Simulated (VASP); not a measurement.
A convergence study with VASP on CdS (zinc blende): a few settings are varied, all else stays as given below, so the limit is that of these other settings.

```
CdS
1.0
    0.00000     2.91000     2.91000
    2.91000     0.00000     2.91000
    2.91000     2.91000     0.00000
Cd S
1 1
Direct
  0.00000   0.00000   0.00000
  0.25000   0.25000   0.25000
```

Method: LDA (Ceperley-Alder, Perdew-Zunger), VASP's LDA PAW potentials (set 64) (plane waves; VASP). The last row used: 550 eV cut-off, 15×15×15 Γ-centred mesh, second-order Methfessel-Paxton smearing of 0.40 eV, potentials Cd S.

Gaps are read on the run's mesh, which can miss a band edge.

```tsv
setting	E (eV/atom)	pressure (GPa)	gap on the mesh (eV)	irreducible k-points
ISMEAR = -1, SIGMA = 0.01, 4×4×4 mesh	-3.6809	-1.43	0.890	8
ISMEAR = -1, SIGMA = 0.1, 4×4×4 mesh	-3.6808	-1.43	0.890	8
ISMEAR = 0, SIGMA = 0.01, 4×4×4 mesh	-3.6809	-1.43	0.890	8
ISMEAR = 0, SIGMA = 0.2, 4×4×4 mesh	-3.6809	-1.43	0.890	8
ISMEAR = 1, SIGMA = 0.05, 4×4×4 mesh	-3.6809	-1.43	0.890	8
ISMEAR = 1, SIGMA = 0.2, 4×4×4 mesh	-3.6808	-1.43	0.890	8
ISMEAR = 2, SIGMA = 0.05, 4×4×4 mesh	-3.6809	-1.43	0.890	8
ISMEAR = 2, SIGMA = 0.2, 4×4×4 mesh	-3.6807	-1.43	0.890	8
ISMEAR = -1, SIGMA = 0.01, 9×9×9 mesh	-3.7008	-1.61	0.907	35
ISMEAR = -1, SIGMA = 0.2, 9×9×9 mesh	-3.7004	-1.59	0.908	35
ISMEAR = 0, SIGMA = 0.01, 9×9×9 mesh	-3.7008	-1.61	0.907	35
ISMEAR = 0, SIGMA = 0.4, 9×9×9 mesh	-3.7007	-1.60	0.907	35
ISMEAR = 1, SIGMA = 0.05, 9×9×9 mesh	-3.7008	-1.61	0.907	35
ISMEAR = 1, SIGMA = 0.4, 9×9×9 mesh	-3.7009	-1.64	0.907	35
ISMEAR = 2, SIGMA = 0.05, 9×9×9 mesh	-3.7008	-1.61	0.907	35
ISMEAR = 2, SIGMA = 0.4, 9×9×9 mesh	(withheld)	-1.61	0.907	35
ISMEAR = -1, SIGMA = 0.05, 15×15×15 mesh	-3.7009	-1.61	0.907	120
ISMEAR = -1, SIGMA = 0.2, 15×15×15 mesh	(withheld)	-1.59	0.908	120
ISMEAR = 0, SIGMA = 0.1, 15×15×15 mesh	-3.7009	-1.61	0.907	120
ISMEAR = 0, SIGMA = 0.4, 15×15×15 mesh	-3.7009	-1.60	0.907	120
ISMEAR = 1, SIGMA = 0.1, 15×15×15 mesh	-3.7009	-1.61	0.907	120
ISMEAR = 1, SIGMA = 0.4, 15×15×15 mesh	-3.7009	-1.64	0.908	120
ISMEAR = 2, SIGMA = 0.1, 15×15×15 mesh	-3.7009	-1.61	0.907	120
ISMEAR = 2, SIGMA = 0.4, 15×15×15 mesh	-3.7008	-1.61	0.907	120
```

Problem. Some entries are withheld; supply them.

Solution. 
- ISMEAR = 2, SIGMA = 0.4, 9×9×9 mesh, E (eV/atom): -3.7006
- ISMEAR = -1, SIGMA = 0.2, 15×15×15 mesh, E (eV/atom): -3.7005

Left out are rungs that failed or repeat a setting and relaxations that didn't move; long series are thinned to 24 rows.

The compound is CdS in the zinc blende structure, a metastable form; wurtzite is the usual one. The cell was not relaxed at this level.
